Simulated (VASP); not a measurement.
These are PBE GGA with D3 dispersion (Becke-Johnson damping), VASP's PBE PAW potentials (set 64) (plane waves; VASP 6.6.1) values and carry that method's errors.

Input for VASP

**KPOINTS**
```
k-points along high-symmetry lines
15
Line-mode
Reciprocal
  0.000000   0.000000   0.000000 ! GAMMA
  0.500000   0.000000   0.500000 ! X

  0.500000   0.000000   0.500000 ! X
  0.625000   0.250000   0.625000 ! U

  0.375000   0.375000   0.750000 ! K
  0.000000   0.000000   0.000000 ! GAMMA

  0.000000   0.000000   0.000000 ! GAMMA
  0.500000   0.500000   0.500000 ! L

  0.500000   0.500000   0.500000 ! L
  0.500000   0.250000   0.750000 ! W

  0.500000   0.250000   0.750000 ! W
  0.500000   0.000000   0.500000 ! X
```

POSCAR:
```
TaC
1
   -0.0000000000     2.2238048402     2.2238048402
    2.2238048402     0.0000000000     2.2238048402
    2.2238048402     2.2238048402     0.0000000000
Ta C
1 1
Direct
  0.0000000000   0.0000000000   0.0000000000
  0.5000000000   0.5000000000   0.5000000000
```

INCAR:
```
# general
SYSTEM   =  TaC
PREC     =  Accurate
ENCUT    =  520
LREAL    =  .FALSE.
LASPH    =  .TRUE.
ICHARG   =  11

# electronic loop
EDIFF    =  1E-7
NELM     =  100
ALGO     =  Normal
LMAXMIX  =  6

# smearing
ISMEAR   =  0
SIGMA    =  0.05

# functional
GGA      =  PE
IVDW     =  12

# output
LWAVE    =  .FALSE.
LCHARG   =  .FALSE.
LORBIT   =  11
```

POTCAR, in this order: Ta_pv C (PBE.64 set). Program: vasp_std. Read from the step before: CHGCAR.

Output

### OUTCAR
```
 ion  position               nearest neighbor table
   1  0.000  0.000  0.000-   2 2.22   2 2.22   2 2.22   2 2.22   2 2.22   2 2.22
   2  0.500  0.500  0.500-   1 2.22   1 2.22   1 2.22   1 2.22   1 2.22   1 2.22
  LATTYP: Found a face centered cubic cell.
 ALAT       =     4.4476096804
 Subroutine PRICEL returns:
 Original cell was already a primitive cell.
 Subroutine GETGRP returns: Found 48 space group operations
The static configuration has the point symmetry O_h .
The dynamic configuration has the point symmetry O_h .
 Subroutine INISYM returns: Found 48 space group operations
   k-points           NKPTS =     90   k-points in BZ     NKDIM =     90   number of bands    NBANDS=     11
   number of dos      NEDOS =    301   number of ions     NIONS =      2
   total plane-waves  NPLWV =  13824
   dimension x,y,z NGX =    24 NGY =   24 NGZ =   24
   dimension x,y,z NGXF=    48 NGYF=   48 NGZF=   48
   ions per type =               1   1
   PREC   = accura    normal or accurate (medium, high low for compatibility)
   ISTART =      0    job   : 0-new  1-cont  2-samecut
   ICHARG =     11    charge: 1-file 2-atom 10-const
   ISPIN  =      1    spin polarized calculation?
   LNONCOLLINEAR =      F non collinear calculations
   LSORBIT =      F    spin-orbit coupling
   INIWAV =      1    electr: 0-lowe 1-rand  2-diag
   ENCUT  =  520.0 eV  38.22 Ry    6.18 a.u.   5.85  5.85  5.85*2*pi/ulx,y,z
   NELM   =    100;   NELMIN=  2; NELMDL= -5     # of ELM steps
   EDIFF  = 0.1E-06   stopping-criterion for ELM
   LREAL  =      F    real-space projection
   NLSPLINE    = F    spline interpolate recip. space projectors
   LMAXMIX     =    6 max onsite mixed and CHGCAR
   VOSKOWN=      0    Vosko Wilk Nusair interpolation
   EDIFFG = 0.1E-05   stopping-criterion for IOM
   NSW    =      0    number of steps for IOM
   NBLOCK =      1;   KBLOCK =      1    inner block; outer block
   IBRION =     -1    ionic relax: 0-MD 1-quasi-New 2-CG
   NFREE  =      0    steps in history (QN), initial steepest desc. (CG)
   ISIF   =      2    stress and relaxation
   ISYM   =      2    0-nonsym 1-usesym 2-fastsym
   TEIN   =    0.0    initial temperature
   TEBEG  =    0.0;   TEEND  =   0.0 temperature during run
...
```

OSZICAR:
```
       N       E                     dE             d eps       ncg     rms          rms(c)
DAV:   1     0.787317960938E+02    0.78732E+02   -0.83160E+03  1980   0.133E+03
DAV:   2    -0.162873874929E+02   -0.95019E+02   -0.91597E+02  2270   0.314E+02
DAV:   3    -0.191608362378E+02   -0.28734E+01   -0.27088E+01  2567   0.466E+01
DAV:   4    -0.192236124799E+02   -0.62776E-01   -0.59604E-01  2385   0.538E+00
DAV:   5    -0.192252176337E+02   -0.16052E-02   -0.15647E-02  2531   0.598E-01
DAV:   6    -0.192252720406E+02   -0.54407E-04   -0.54359E-04  2429   0.805E-02
DAV:   7    -0.192252740832E+02   -0.20426E-05   -0.20423E-05  2533   0.126E-02
DAV:   8    -0.192252743732E+02   -0.28997E-06   -0.28935E-06  1901   0.190E-03
DAV:   9    -0.192252743760E+02   -0.28597E-08   -0.35146E-08  1352   0.363E-04
   1 F= -.20149851E+02 E0= -.20149437E+02  d E =-.828783E-03
```

**OUTCAR**
```
 val. band max:        7.7441868599   @ k =   0.0357   0.0357   0.0357

 cond. band min:       7.8086359032   @ k =   0.5000   0.1250   0.6250



 k-point     1 :       0.0000    0.0000    0.0000
  band No.  band energies     occupation
      1     -26.6049      2.00000
      2     -26.6049      2.00000
      3     -26.6049      2.00000
      4      -6.4076      2.00000
      5       7.1059      2.00000
      6       7.1059      2.00000
      7       7.1059      2.00000
      8       7.9639      0.00000
      9       7.9639      0.00000
     10       7.9639      0.00000
     11       9.1089      0.00000

 k-point     2 :       0.0357    0.0000    0.0357
  band No.  band energies     occupation
      1     -26.6140      2.00000
      2     -26.6081      2.00000
      3     -26.6081      2.00000
      4      -6.3589      2.00000
      5       6.9363      2.00000
      6       6.9363      2.00000
      7       7.0438      2.00000
      8       7.2594      2.00000
      9       8.1998      0.00000
     10       8.1998      0.00000
     11       9.1296      0.00000

 k-point     3 :       0.0714    0.0000    0.0714
  band No.  band energies     occupation
      1     -26.6408      2.00000
      2     -26.6176      2.00000
      3     -26.6176      2.00000
      4      -6.2158      2.00000
      5       6.2211      2.00000
      6       6.6501      2.00000
      7       6.6501      2.00000
      8       6.8666      2.00000
      9       8.6818      0.00000
     10       8.6818      0.00000
     11       9.1910      0.00000

 k-point     4 :       0.1071    0.0000    0.1071
  band No.  band energies     occupation
      1     -26.6833      2.00000
      2     -26.6329      2.00000
      3     -26.6329      2.00000
      4      -5.9871      2.00000
      5       5.2152      2.00000
      6       6.3942      2.00000
      7       6.3942      2.00000
      8       6.5985      2.00000
      9       9.2539      0.00000
     10       9.2539      0.00000
...
```

The density is held fixed in this step, so its total energy and stress have no physical meaning. Unless said otherwise, spin-orbit coupling is left out, though it shifts the bands of the heavy elements here.

The compound is TaC in the rock salt structure. It was relaxed first. The electron count is odd and the run is not spin-polarised, which forces a metal.
